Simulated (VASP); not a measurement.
Method: PBE GGA, VASP's PBE PAW potentials (set 64) (plane waves; VASP).

Input for VASP

**KPOINTS**
```
K-points
0
G
  6 6 4
0 0 0
```

### INCAR
```
# general
SYSTEM=ZnO
PREC  =Normal
ENCUT =500   # plane-wave cut-off (eV)
LREAL =F   # projection in real space or not
LASPH =T

# electronic loop
EDIFF =1E-8   # SCF stop (eV)
NELM  =100   # most electronic steps
ALGO  =Normal

# smearing
ISMEAR=0   # Gaussian
SIGMA =0.01   # width (eV)

# functional
GGA   =PE   # PBE

# output
LWAVE =T
LCHARG=F
```

**POSCAR**
```
ZnO
1.0
  1.6250000000  -2.8145830000   0.0000000000
  1.6250000000   2.8145830000   0.0000000000
  0.0000000000   0.0000000000   5.2100000000
Zn O
2 2
direct
  0.6666670000   0.3333330000   0.5000000000
  0.3333330000   0.6666670000   0.0000000000
  0.6666670000   0.3333330000   0.8820000000
  0.3333330000   0.6666670000   0.3820000000
```

POTCAR, in this order: Zn_sv_GW O_GW_new (PBE.64 set). Program: vasp_std.

What VASP printed:

**OUTCAR**
```
 ion  position               nearest neighbor table
   1  0.667  0.333  0.500-   4 1.97   4 1.97   4 1.97   3 1.99
   2  0.333  0.667  0.000-   3 1.97   3 1.97   3 1.97   4 1.99
   3  0.667  0.333  0.882-   2 1.97   2 1.97   2 1.97   1 1.99
   4  0.333  0.667  0.382-   1 1.97   1 1.97   1 1.97   2 1.99
  LATTYP: Found a hexagonal cell.
 ALAT       =     3.2500003791
 C/A-ratio  =     1.6030767361
 Subroutine PRICEL returns:
 Original cell was already a primitive cell.
 Subroutine GETGRP returns: Found 12 space group operations
The static configuration has the point symmetry C_3v.
 The point group associated with its full space group is C_6v.
The dynamic configuration has the point symmetry C_3v.
 Subroutine INISYM returns: Found 12 space group operations
 Subroutine IBZKPT returns following result:
 Found     21 irreducible k-points:

 Following reciprocal coordinates:
            Coordinates               Weight
  0.000000  0.000000  0.000000      1.000000
  0.166667  0.000000  0.000000      6.000000
  0.333333  0.000000  0.000000      6.000000
  0.500000  0.000000  0.000000      3.000000
  0.166667  0.166667  0.000000      6.000000
  0.333333  0.166667  0.000000     12.000000
  0.333333  0.333333  0.000000      2.000000
  0.000000  0.000000  0.250000      2.000000
  0.166667  0.000000  0.250000     12.000000
  0.333333  0.000000  0.250000     12.000000
  0.500000  0.000000  0.250000      6.000000
  0.166667  0.166667  0.250000     12.000000
  0.333333  0.166667  0.250000     24.000000
  0.333333  0.333333  0.250000      4.000000
  0.000000  0.000000  0.500000      1.000000
  0.166667  0.000000  0.500000      6.000000
  0.333333  0.000000  0.500000      6.000000
  0.500000  0.000000  0.500000      3.000000
  0.166667  0.166667  0.500000      6.000000
  0.333333  0.166667  0.500000     12.000000
  0.333333  0.333333  0.500000      2.000000
   k-points           NKPTS =     21   k-points in BZ     NKDIM =     21   number of bands    NBANDS=     31
   number of dos      NEDOS =    301   number of ions     NIONS =      4
   total plane-waves  NPLWV =   9072
   dimension x,y,z NGX =    18 NGY =   18 NGZ =   28
   dimension x,y,z NGXF=    36 NGYF=   36 NGZF=   56
   ions per type =               2   2
   PREC   = normal    normal or accurate (medium, high low for compatibility)
   ISTART =      0    job   : 0-new  1-cont  2-samecut
   ICHARG =      2    charge: 1-file 2-atom 10-const
   ISPIN  =      1    spin polarized calculation?
   LNONCOLLINEAR =      F non collinear calculations
   LSORBIT =      F    spin-orbit coupling
   INIWAV =      1    electr: 0-lowe 1-rand  2-diag
   ENCUT  =  500.0 eV  36.75 Ry    6.06 a.u.   5.93  5.93  9.50*2*pi/ulx,y,z
   NELM   =    100;   NELMIN=  2; NELMDL= -5     # of ELM steps
   EDIFF  = 0.1E-07   stopping-criterion for ELM
   LREAL  =      F    real-space projection
   NLSPLINE    = F    spline interpolate recip. space projectors
   LMAXMIX     =    2 max onsite mixed and CHGCAR
   VOSKOWN=      0    Vosko Wilk Nusair interpolation
   EDIFFG = 0.1E-06   stopping-criterion for IOM
   NSW    =      0    number of steps for IOM
   NBLOCK =      1;   KBLOCK =      1    inner block; outer block
   IBRION =     -1    ionic relax: 0-MD 1-quasi-New 2-CG
   NFREE  =      0    steps in history (QN), initial steepest desc. (CG)
   ISIF   =      2    stress and relaxation
   ISYM   =      2    0-nonsym 1-usesym 2-fastsym
   TEIN   =    0.0    initial temperature
   TEBEG  =    0.0;   TEEND  =   0.0 temperature during run
   SMASS  =  -3.00    Nose mass-parameter (am)
   PSTRESS=    0.0 pullay stress
   NELECT =      52.0000    total number of electrons
   EFERMI =   0.00;   METHOD = LEGACY
   ISMEAR =     0;   SIGMA  =   0.01  broadening in eV -4-tet -1-fermi 0-gaus
...
```

### OSZICAR
```
       N       E                     dE             d eps       ncg     rms          rms(c)
DAV:   1     0.904879439909E+03    0.90488E+03   -0.31265E+04  2067   0.821E+03
DAV:   2     0.101513275734E+03   -0.80337E+03   -0.78231E+03  2436   0.198E+03
DAV:   3    -0.157894836226E+02   -0.11730E+03   -0.11627E+03  2596   0.730E+02
DAV:   4    -0.208565890457E+02   -0.50671E+01   -0.50505E+01  2226   0.116E+02
DAV:   5    -0.211401487723E+02   -0.28356E+00   -0.28329E+00  2406   0.275E+01    0.103E+01
DAV:   6    -0.178689645754E+02    0.32712E+01   -0.11298E+01  2582   0.224E+02    0.341E+00
DAV:   7    -0.179309987153E+02   -0.62034E-01   -0.17453E+00  2268   0.571E+01    0.229E+00
DAV:   8    -0.179212050365E+02    0.97937E-02   -0.26273E-01  2516   0.806E+00    0.794E-01
DAV:   9    -0.179068465501E+02    0.14358E-01   -0.34162E-02  2352   0.580E+00    0.303E-01
DAV:  10    -0.179071928142E+02   -0.34626E-03   -0.23019E-02  2372   0.614E+00    0.223E-01
DAV:  11    -0.179067702280E+02    0.42259E-03   -0.28014E-03  2562   0.380E+00    0.134E-02
DAV:  12    -0.179068230725E+02   -0.52845E-04   -0.50874E-04  2444   0.241E-01    0.116E-02
DAV:  13    -0.179068234879E+02   -0.41544E-06   -0.15889E-05  2058   0.212E-01    0.298E-03
DAV:  14    -0.179068249853E+02   -0.14973E-05   -0.20528E-06  2436   0.320E-02    0.148E-03
DAV:  15    -0.179068249224E+02    0.62873E-07   -0.40382E-08  1128   0.124E-02    0.138E-03
DAV:  16    -0.179068248749E+02    0.47481E-07   -0.77948E-09   976   0.945E-03    0.134E-03
DAV:  17    -0.179068248784E+02   -0.34761E-08   -0.55801E-09  1050   0.446E-03
   1 F= -.17906825E+02 E0= -.17906825E+02  d E =-.453709-165
```

**OUTCAR**
```
------------------------ aborting loop because EDIFF is reached ----------------------------------------
  FORCE on cell =-STRESS in cart. coord.  units (eV):
  Direction    XX          YY          ZZ          XY          YZ          ZX
  --------------------------------------------------------------------------------------
  Total        0.5531440      0.5531442      0.5954374      0.0000000      0.0000000      0.0000000
  in kB       18.5957475     18.5957533     20.0175775      0.0000000      0.0000000      0.0000000
  external PRESSURE =      19.0696928 kB  Pullay stress =       0.0000000 kB
  volume of cell :       47.66
      direct lattice vectors                 reciprocal lattice vectors
     1.625000000 -2.814583000  0.000000000     0.307692308 -0.177646209  0.000000000
     1.625000000  2.814583000  0.000000000     0.307692308  0.177646209  0.000000000
     0.000000000  0.000000000  5.210000000     0.000000000  0.000000000  0.191938580
  FREE ENERGIE OF THE ION-ELECTRON SYSTEM (eV)
  ---------------------------------------------------
  free  energy   TOTEN  =       -17.9068248784 eV

  energy  without entropy=      -17.9068248784  energy(sigma->0) =      -17.90682488
```
(Selected blocks of OUTCAR.)

The compound is ZnO in the wurtzite structure. The cell was not relaxed at this level.
